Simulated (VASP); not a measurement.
# YSi with r2SCAN + rVV10: from relaxation to properties, part 6 of 7

How well does r2SCAN + rVV10 reproduce what experiment finds for YSi? The cell is relaxed first, and properties follow on it. The start is a computed cell from the Materials Project.

VASP 6.6.1, plane waves and PAW; the level of theory is named at each step.

So far. Step 6 (Bands along the symmetry lines (r2SCAN + rVV10 + SOC)): Of the bands kept, 4 cross the Fermi level on this path (spinor bands, one electron each).

## 7. Field gradients at the nuclei (r2SCAN + rVV10)

This step: r2SCAN with rVV10; plane waves and PAW (Y_sv, Si) (VASP 6.6.1).

Field gradients probe how far the charge around each nucleus departs from cubic symmetry; LASPH keeps the non-spherical terms inside the spheres.

Input file INCAR:

```
SYSTEM = YSi
PREC = Accurate
ENCUT = 400
EDIFF = 1E-07
NELM = 100
ISMEAR = 0
SIGMA = 0.05
LREAL = .FALSE.
ALGO = Normal
METAGGA = R2SCAN
LUSE_VDW = .TRUE.
IVDW_NL = 2
BPARAM = 11.95
CPARAM = 0.0093
LASPH = .TRUE.
NBANDS = 21
LORBIT = 11
LWAVE = .FALSE.
LCHARG = .FALSE.
KPAR = 4
LEFG = .TRUE.
```

Input file POSCAR:

```
YSi
1.0
    2.1300801255     -5.2616154200      0.0000000000
    2.1300801255      5.2616154200      0.0000000000
    0.0000000000      0.0000000000      3.8524515209
Y Si
2 2
Direct
    0.1402724738      0.8597275262      0.2500000000
    0.8597275262      0.1402724738      0.7500000000
    0.4244722322      0.5755277678      0.2500000000
    0.5755277678      0.4244722322      0.7500000000
```

Input file KPOINTS:

```
Automatic mesh
0
Gamma
6 6 6
0 0 0
```

Potentials, in the order of the species: Y_sv and Si (PBE family, release 64).

Run with:

```sh
> mpirun -np 4 vasp_std
```

Output:

```text
[... set-up lines as in an earlier step ...]
 entering main loop
       N       E                     dE             d eps       ncg     rms          rms(c)
Total rVV10 correction in eV:      0.5324331    32.7904247
Total rVV10 correction in eV:      0.5324331    32.7904247
Total rVV10 correction in eV:      0.5324331    32.7904247
Total rVV10 correction in eV:      0.5324331    32.7904247
DAV:   1     0.703505324574E+02    0.70351E+02   -0.13005E+04  2184   0.114E+03
DAV:   2    -0.582658381178E+02   -0.12862E+03   -0.12421E+03  2595   0.266E+02
DAV:   3    -0.689824678107E+02   -0.10717E+02   -0.10562E+02  3992   0.481E+01
DAV:   4    -0.694517768362E+02   -0.46931E+00   -0.46652E+00  2891   0.103E+01
DAV:   5    -0.694680456811E+02   -0.16269E-01   -0.16256E-01  3190   0.165E+00    0.419E+01
Total rVV10 correction in eV:      0.5213049    32.7904246
Total rVV10 correction in eV:      0.5213049    32.7904246
Total rVV10 correction in eV:      0.5213049    32.7904246
Total rVV10 correction in eV:      0.5213049    32.7904246
DAV:   6    -0.613409811829E+02    0.81271E+01   -0.52859E+00  3130   0.127E+01    0.271E+01
Total rVV10 correction in eV:      0.5173378    32.7904246
Total rVV10 correction in eV:      0.5173378    32.7904246
Total rVV10 correction in eV:      0.5173378    32.7904246
Total rVV10 correction in eV:      0.5173378    32.7904246
DAV:   7    -0.613130957196E+02    0.27885E-01   -0.31193E+00  2653   0.897E+00    0.686E+00
Total rVV10 correction in eV:      0.5172645    32.7904246
Total rVV10 correction in eV:      0.5172645    32.7904246
Total rVV10 correction in eV:      0.5172645    32.7904246
Total rVV10 correction in eV:      0.5172645    32.7904246
DAV:   8    -0.612371677288E+02    0.75928E-01   -0.40801E-01  2842   0.288E+00    0.183E+00
Total rVV10 correction in eV:      0.5176572    32.7904246
Total rVV10 correction in eV:      0.5176572    32.7904246
Total rVV10 correction in eV:      0.5176572    32.7904246
Total rVV10 correction in eV:      0.5176572    32.7904246
DAV:   9    -0.612192357539E+02    0.17932E-01   -0.11656E-01  2656   0.167E+00    0.479E-01
Total rVV10 correction in eV:      0.5176930    32.7904246
Total rVV10 correction in eV:      0.5176930    32.7904246
Total rVV10 correction in eV:      0.5176930    32.7904246
Total rVV10 correction in eV:      0.5176930    32.7904246
DAV:  10    -0.612191783820E+02    0.57372E-04   -0.47851E-03  2823   0.423E-01    0.123E-01
Total rVV10 correction in eV:      0.5176703    32.7904246
Total rVV10 correction in eV:      0.5176703    32.7904246
Total rVV10 correction in eV:      0.5176703    32.7904246
Total rVV10 correction in eV:      0.5176703    32.7904246
DAV:  11    -0.612192302855E+02   -0.51903E-04   -0.23710E-04  3385   0.977E-02    0.279E-02
Total rVV10 correction in eV:      0.5176771    32.7904246
Total rVV10 correction in eV:      0.5176771    32.7904246
Total rVV10 correction in eV:      0.5176771    32.7904246
Total rVV10 correction in eV:      0.5176771    32.7904246
DAV:  12    -0.612192410335E+02   -0.10748E-04   -0.14263E-05  2800   0.294E-02    0.107E-02
Total rVV10 correction in eV:      0.5176939    32.7904246
Total rVV10 correction in eV:      0.5176939    32.7904246
Total rVV10 correction in eV:      0.5176939    32.7904246
Total rVV10 correction in eV:      0.5176939    32.7904246
DAV:  13    -0.612192429092E+02   -0.18757E-05   -0.29991E-06  2815   0.126E-02    0.502E-03
Total rVV10 correction in eV:      0.5177063    32.7904246
Total rVV10 correction in eV:      0.5177063    32.7904246
Total rVV10 correction in eV:      0.5177063    32.7904246
Total rVV10 correction in eV:      0.5177063    32.7904246
DAV:  14    -0.612192427817E+02    0.12754E-06   -0.38817E-07  2253   0.442E-03    0.354E-03
Total rVV10 correction in eV:      0.5177056    32.7904246
Total rVV10 correction in eV:      0.5177056    32.7904246
Total rVV10 correction in eV:      0.5177056    32.7904246
Total rVV10 correction in eV:      0.5177056    32.7904246
DAV:  15    -0.612192427904E+02   -0.87316E-08   -0.40366E-08  1742   0.144E-03
Total rVV10 correction in eV:      0.5177058    32.7904246
Total rVV10 correction in eV:      0.5177058    32.7904246
Total rVV10 correction in eV:      0.5177058    32.7904246
Total rVV10 correction in eV:      0.5177058    32.7904246
Total rVV10 correction in eV:      0.5177063    32.7904246
Total rVV10 correction in eV:      0.5177063    32.7904246
Total rVV10 correction in eV:      0.5177063    32.7904246
Total rVV10 correction in eV:      0.5177063    32.7904246
ion   1
     0.0000000    -0.0000000    -0.0000000     0.0427493    -0.0000000     0.4215388
     0.0000519    -0.0000000    -0.0000000     0.0427493    -0.0000000     0.4215388
     0.0000714    -0.0000000    -0.0000000     0.0427493    -0.0000000     0.4215388
     0.0000984    -0.0000000    -0.0000000     0.0427493    -0.0000000     0.4215388
     0.0001355    -0.0000000    -0.0000000     0.0427493    -0.0000000     0.4215388

     0.0000000    -0.0000000    -0.0000000    13.3381335    -0.0000000    -0.0818063
     0.0000519    -0.0000000    -0.0000000    13.3374480    -0.0000000    -0.0817956
     0.0000714    -0.0000000    -0.0000000    13.3370809    -0.0000000    -0.0817948
     0.0000984    -0.0000000    -0.0000000    13.3364958    -0.0000000    -0.0817967
     0.0001355    -0.0000000    -0.0000000    13.3355683    -0.0000000    -0.0818048

ion   2
     0.0000000    -0.0000000     0.0000000     0.0427493    -0.0000000     0.4215388
     0.0000519    -0.0000000     0.0000000     0.0427493    -0.0000000     0.4215388
     0.0000714    -0.0000000     0.0000000     0.0427493    -0.0000000     0.4215388
     0.0000984    -0.0000000     0.0000000     0.0427493    -0.0000000     0.4215388
     0.0001355    -0.0000000     0.0000000     0.0427493    -0.0000000     0.4215388

     0.0000000    -0.0000000     0.0000000    13.3381335    -0.0000000    -0.0818063
     0.0000519    -0.0000000     0.0000000    13.3374480    -0.0000000    -0.0817956
     0.0000714    -0.0000000     0.0000000    13.3370809    -0.0000000    -0.0817948
     0.0000984    -0.0000000     0.0000000    13.3364958    -0.0000000    -0.0817967
     0.0001355    -0.0000000     0.0000000    13.3355683    -0.0000000    -0.0818048

ion   3
     0.0000000    -0.0000000    -0.0000000    -0.7558246     0.0000000     0.7106028
     0.0000353    -0.0000000    -0.0000000    -0.7558246     0.0000000     0.7106028
     0.0000487    -0.0000000    -0.0000000    -0.7558246     0.0000000     0.7106028
     0.0000670    -0.0000000    -0.0000000    -0.7558246     0.0000000     0.7106028
     0.0000923    -0.0000000    -0.0000000    -0.7558246     0.0000000     0.7106028

     0.0000000    -0.0000000    -0.0000000   -16.5413369     0.0000000    15.5053071
     0.0000353    -0.0000000    -0.0000000   -16.5413074     0.0000000    15.5052795
     0.0000487    -0.0000000    -0.0000000   -16.5412892     0.0000000    15.5052624
     0.0000670    -0.0000000    -0.0000000   -16.5412588     0.0000000    15.5052339
     0.0000923    -0.0000000    -0.0000000   -16.5412086     0.0000000    15.5051868

ion   4
     0.0000000    -0.0000000    -0.0000000    -0.7558246     0.0000000     0.7106028
     0.0000353    -0.0000000    -0.0000000    -0.7558246     0.0000000     0.7106028
     0.0000487    -0.0000000    -0.0000000    -0.7558246     0.0000000     0.7106028
     0.0000670    -0.0000000    -0.0000000    -0.7558246     0.0000000     0.7106028
     0.0000923    -0.0000000    -0.0000000    -0.7558246     0.0000000     0.7106028

     0.0000000    -0.0000000    -0.0000000   -16.5413369     0.0000000    15.5053071
     0.0000353    -0.0000000    -0.0000000   -16.5413074     0.0000000    15.5052795
     0.0000487    -0.0000000    -0.0000000   -16.5412892     0.0000000    15.5052624
     0.0000670    -0.0000000    -0.0000000   -16.5412588     0.0000000    15.5052339
     0.0000923    -0.0000000    -0.0000000   -16.5412086     0.0000000    15.5051868

   1 F= -.61219243E+02 E0= -.61216651E+02  d E =-.518261E-02
```

The job ended after 4.6 min (4 MPI ranks of AMD EPYC 7R43, shared host; peak memory 1.5 GiB; 18 min of CPU time).

From OUTCAR (step 7):

```text
   NELECT =      30.0000    total number of electrons

 E-fermi :   5.6273

 k-point     1 :       0.0000    0.0000    0.0000
  band No.  band energies     occupation
    ...
     10      -0.7105      2.00000
     11       2.6277      2.00000
     12       3.0773      2.00000
     13       3.7232      2.00000
     14       4.2987      2.00000
     15       5.9244      0.00000
     16       6.4244      0.00000
     17       7.5654      0.00000
     18       8.3766      0.00000
     19       8.4810      0.00000
    ...

  Total       -0.0045390     -0.0073262     -0.0017306      0.0000000      0.0000000      0.0000000
  in kB       -0.0842148     -0.1359283     -0.0321089      0.0000000      0.0000000      0.0000000
  external PRESSURE =      -0.0840840 kB  Pullay stress =       0.0000000 kB

 POSITION                                       TOTAL-FORCE (eV/Angst)
 -----------------------------------------------------------------------------------
      2.13008      3.78550      0.96311         0.000000      0.002317     -0.000000
      2.13008     -3.78550      2.88934         0.000000     -0.002317      0.000000
      2.13008      0.79480      0.96311         0.000000      0.003112      0.000000
      2.13008     -0.79480      2.88934         0.000000     -0.003112     -0.000000
 -----------------------------------------------------------------------------------
    total drift:                                0.000000     -0.000000     -0.000000

  FREE ENERGIE OF THE ION-ELECTRON SYSTEM (eV)
  ---------------------------------------------------
  free  energy   TOTEN  =       -61.2192427904 eV

  energy  without entropy=      -61.2140601785  energy(sigma->0) =      -61.21665148

 Electric field gradients after diagonalization (V/A^2)
 (convention: |V_zz| > |V_xx| > |V_yy|)
----------------------------------------------------------------------
 ion       V_xx      V_yy      V_zz     asymmetry (V_yy - V_xx)/ V_zz
----------------------------------------------------------------------
   1       8.749     8.131   -16.880       0.037
   2       8.749     8.131   -16.880       0.037
   3      20.847     6.684   -27.531       0.514
   4      20.847     6.684   -27.531       0.514
----------------------------------------------------------------------

[... 11 parts as in an earlier step ...]

[... 6 further parts left out ...]
```

This step gave:

```yaml
bands: 21
irreducible_k_points: 52
free_energy_toten: -61.2192 eV
energy_at_zero_smearing: -61.2167 eV
fermi_energy: 5.627 eV
pressure: -0.008408 GPa
```

Electric field gradients, by row:

```tsv
atom	Vxx (V/Å²)	Vyy (V/Å²)	Vzz (V/Å²)	asymmetry
Y1	8.749	8.131	-16.88	0.037
Y2	8.749	8.131	-16.88	0.037
Si3	20.85	6.684	-27.53	0.514
Si4	20.85	6.684	-27.53	0.514
```

The largest gradient, -27.53 V/Å², sits on Si3 and like sites; the stable nuclei of Si have no quadrupole moment in their ground state, so NMR and NQR don't see it.

## 8. Independent-particle dielectric function (r2SCAN + rVV10)

LOPTICS sums transitions from filled to empty bands. The mesh is finer than in the run before. NBANDS is raised for it.

INCAR, as its differences from that of step 7:

```diff
@@ -3,3 +3,3 @@
 ENCUT = 400
-EDIFF = 1E-07
+EDIFF = 1E-06
 NELM = 100
@@ -15,3 +15,3 @@
 LASPH = .TRUE.
-NBANDS = 21
+NBANDS = 47
 LORBIT = 11
@@ -20,2 +20,4 @@
 KPAR = 4
-LEFG = .TRUE.
+LOPTICS = .TRUE.
+NEDOS = 1500
+CSHIFT = 0.1
```

POSCAR is that of step 7.

Input file KPOINTS:

```
Automatic mesh
0
Gamma
8 8 9
0 0 0
```

Run with:

```sh
> mpirun -np 4 vasp_std
```

Output:

```text
[... set-up lines as in an earlier step ...]
 entering main loop
       N       E                     dE             d eps       ncg     rms          rms(c)
Total rVV10 correction in eV:      0.5324331    32.7904247
Total rVV10 correction in eV:      0.5324331    32.7904247
Total rVV10 correction in eV:      0.5324331    32.7904247
Total rVV10 correction in eV:      0.5324331    32.7904247
DAV:   1     0.908303802157E+02    0.90830E+02   -0.10344E+04  9902   0.508E+02
DAV:   2    -0.576475815027E+02   -0.14848E+03   -0.14021E+03 11614   0.162E+02
DAV:   3    -0.690679541456E+02   -0.11420E+02   -0.10783E+02 17158   0.294E+01
DAV:   4    -0.694853696650E+02   -0.41742E+00   -0.41634E+00 11905   0.565E+00
DAV:   5    -0.694880995378E+02   -0.27299E-02   -0.27298E-02 11951   0.461E-01    0.419E+01
Total rVV10 correction in eV:      0.5210153    32.7904246
Total rVV10 correction in eV:      0.5210153    32.7904246
Total rVV10 correction in eV:      0.5210153    32.7904246
Total rVV10 correction in eV:      0.5210153    32.7904246
DAV:   6    -0.613486068170E+02    0.81395E+01   -0.24345E+00 16225   0.569E+00    0.270E+01
Total rVV10 correction in eV:      0.5166781    32.7904246
Total rVV10 correction in eV:      0.5166781    32.7904246
Total rVV10 correction in eV:      0.5166781    32.7904246
Total rVV10 correction in eV:      0.5166781    32.7904246
DAV:   7    -0.613474484658E+02    0.11584E-02   -0.83420E-01 11236   0.436E+00    0.604E+00
Total rVV10 correction in eV:      0.5165524    32.7904246
Total rVV10 correction in eV:      0.5165524    32.7904246
Total rVV10 correction in eV:      0.5165524    32.7904246
Total rVV10 correction in eV:      0.5165524    32.7904246
DAV:   8    -0.612664835208E+02    0.80965E-01   -0.14655E-01 11290   0.148E+00    0.216E+00
Total rVV10 correction in eV:      0.5172707    32.7904246
Total rVV10 correction in eV:      0.5172707    32.7904246
Total rVV10 correction in eV:      0.5172707    32.7904246
Total rVV10 correction in eV:      0.5172707    32.7904246
DAV:   9    -0.612514235185E+02    0.15060E-01   -0.21112E-02 11755   0.669E-01    0.838E-01
Total rVV10 correction in eV:      0.5173580    32.7904246
Total rVV10 correction in eV:      0.5173580    32.7904246
Total rVV10 correction in eV:      0.5173580    32.7904246
Total rVV10 correction in eV:      0.5173580    32.7904246
DAV:  10    -0.612511873787E+02    0.23614E-03   -0.46205E-03 11655   0.207E-01    0.196E-01
Total rVV10 correction in eV:      0.5173607    32.7904246
Total rVV10 correction in eV:      0.5173607    32.7904246
Total rVV10 correction in eV:      0.5173607    32.7904246
Total rVV10 correction in eV:      0.5173607    32.7904246
DAV:  11    -0.612512515097E+02   -0.64131E-04   -0.12785E-04 13110   0.456E-02    0.136E-01
Total rVV10 correction in eV:      0.5173539    32.7904246
Total rVV10 correction in eV:      0.5173539    32.7904246
Total rVV10 correction in eV:      0.5173539    32.7904246
Total rVV10 correction in eV:      0.5173539    32.7904246
DAV:  12    -0.612512539943E+02   -0.24846E-05   -0.85562E-06 11864   0.102E-02    0.166E-02
Total rVV10 correction in eV:      0.5173706    32.7904246
Total rVV10 correction in eV:      0.5173706    32.7904246
Total rVV10 correction in eV:      0.5173706    32.7904246
Total rVV10 correction in eV:      0.5173706    32.7904246
DAV:  13    -0.612512576376E+02   -0.36433E-05   -0.29510E-06 11599   0.733E-03    0.231E-02
Total rVV10 correction in eV:      0.5173739    32.7904246
Total rVV10 correction in eV:      0.5173739    32.7904246
Total rVV10 correction in eV:      0.5173739    32.7904246
Total rVV10 correction in eV:      0.5173739    32.7904246
DAV:  14    -0.612512582017E+02   -0.56418E-06   -0.91781E-08  6972   0.122E-03
Total rVV10 correction in eV:      0.5173756    32.7904246
Total rVV10 correction in eV:      0.5173756    32.7904246
Total rVV10 correction in eV:      0.5173756    32.7904246
Total rVV10 correction in eV:      0.5173756    32.7904246
Total rVV10 correction in eV:      0.5173754    32.7904246
Total rVV10 correction in eV:      0.5173754    32.7904246
Total rVV10 correction in eV:      0.5173754    32.7904246
Total rVV10 correction in eV:      0.5173754    32.7904246
   1 F= -.61251258E+02 E0= -.61249775E+02  d E =-.296699E-02
 optical routines
 imaginary and real dielectric function
 direction            1
 direction            2
 direction            3
```

Elapsed: 13 min, on 4 MPI ranks; peak memory 2.2 GiB; 52 min of CPU time.

OUTCAR, selected parts (step 8):

```text
   k-points           NKPTS =    105   k-points in BZ     NKDIM =    105   number of bands    NBANDS=     47

   NELECT =      30.0000    total number of electrons

 E-fermi :   5.6835

 k-point     1 :       0.0000    0.0000    0.0000
  band No.  band energies     occupation
    ...
     10      -0.7150      2.00000
     11       2.6275      2.00000
     12       3.0675      2.00000
     13       3.7101      2.00000
     14       4.2925      2.00000
     15       5.9197      0.00000
     16       6.4240      0.00000
     17       7.5711      0.00000
     18       8.3733      0.00000
     19       8.4827      0.00000
    ...

  Total        0.1517855      0.2390229     -0.5349034      0.0000000      0.0000000      0.0000000
  in kB        2.8161679      4.4347363     -9.9243871      0.0000000      0.0000000      0.0000000
  external PRESSURE =      -0.8911610 kB  Pullay stress =       0.0000000 kB

 POSITION                                       TOTAL-FORCE (eV/Angst)
 -----------------------------------------------------------------------------------
      2.13008      3.78550      0.96311         0.000000     -0.046677     -0.000000
      2.13008     -3.78550      2.88934         0.000000      0.046677      0.000000
      2.13008      0.79480      0.96311         0.000000      0.016533      0.000000
      2.13008     -0.79480      2.88934         0.000000     -0.016533     -0.000000
 -----------------------------------------------------------------------------------
    total drift:                                0.000000     -0.000000     -0.000000

  FREE ENERGIE OF THE ION-ELECTRON SYSTEM (eV)
  ---------------------------------------------------
  free  energy   TOTEN  =       -61.2512582017 eV

  energy  without entropy=      -61.2482912123  energy(sigma->0) =      -61.24977471

 plasma frequency squared (from intraband transitions) (eV^2)
  --------------------------------------------------------------------------------------
       3.579       0.000       0.000
       0.000      11.797      -0.000
       0.000       0.000      29.030

[... 8 parts as in an earlier step ...]

[... 8 further parts left out ...]
```

These are independent-particle spectra without excitons or local fields, and fine structure depends on the mesh and on CSHIFT. The intraband (Drude) part is not in this spectrum.

Numbers from this step:

* SCF cycles: 14
* bands: 47
* irreducible k-points: 105
* free energy (TOTEN): -61.2513 eV
* energy at zero smearing: -61.2498 eV
* Fermi energy: 5.684 eV
* pressure: -0.08912 GPa

The imaginary dielectric function has structure finer than the step of the table below, so its rows give means over 1 eV, whole bins alone (the curve runs from 0 to 25.0 eV). Peaks (eV: height): xx 1.3: 16.8, 2.0: 18.5, 2.7: 15.8, 3.8: 13.9; yy 0.7: 35.5, 3.3: 15.9; zz 0.9: 11.7, 1.4: 16.1, 2.5: 15.6, 4.8: 11.1.

The imaginary dielectric function by photon energy; means over each step:

```tsv
photon energy (eV)	xx	yy	zz
1	12.1	23.7	9.30
2	14.3	11.4	11.3
3	13.7	14.4	14.1
4	12.4	11.3	11.1
5	9.48	8.94	8.77
6	8.21	9.52	7.34
7	6.42	6.03	5.13
8	4.69	3.79	3.88
9	2.46	2.44	2.24
10	1.67	1.38	1.40
11	1.02	0.883	0.809
12	0.606	0.626	0.468
13	0.472	0.449	0.389
14	0.239	0.283	0.305
15	0.179	0.216	0.294
16	0.131	0.134	0.206
17	0.0997	0.121	0.136
18	0.0824	0.0972	0.104
19	0.0814	0.0805	0.0847
20	0.0794	0.0714	0.0753
21	0.0786	0.0591	0.0768
22	0.0823	0.0615	0.0722
23	0.359	0.418	0.385
24	0.682	0.813	0.679
```

Real dielectric function against photon energy:

```tsv
photon energy (eV)	xx	yy	zz
0	24.4	41.7	19
1	20.5	8.42	17.2
2	11.1	10.8	14.1
3	4.16	6.61	6.21
4	1.58	0.125	0.135
5	0.0216	1.79	-2.02
6	-1.55	-2.33	-1.06
7	-2.30	-3.90	-1.73
8	-4.08	-2.75	-2.38
9	-2.54	-2.91	-2.45
10	-2.19	-1.97	-1.76
11	-1.58	-1.30	-1.20
12	-1.12	-0.920	-0.699
13	-0.627	-0.599	-0.308
14	-0.348	-0.297	-0.0469
15	-0.0691	-0.0353	0.161
16	0.163	0.176	0.272
17	0.342	0.358	0.422
18	0.509	0.514	0.579
19	0.673	0.667	0.718
20	0.789	0.805	0.856
21	0.943	0.965	1.01
22	1.15	1.19	1.20
23	1.68	1.81	1.77
24	1.31	1.38	1.28
```

(Part 6 of 7 ends here.)

[Lines on the potential files, build, host, timing and source positions are cut from VASP's logs without a mark.]

[Logs are printed without paths, hosts, clocks, repeated set-up lines and the standing remarks that a program may print on its own settings, such as how far it seeks lower states.]

[Hosts, paths, dates, database ids (printed as entryN), source tags and the programs' standing remarks are cut or masked in the printed files.]

[A measured line is paired with the nearest computed mode of its activity, which favours agreement.]

[In band tables of VASP the shares of atoms and orbitals are scaled to a sum of 1 inside the atoms' spheres.]
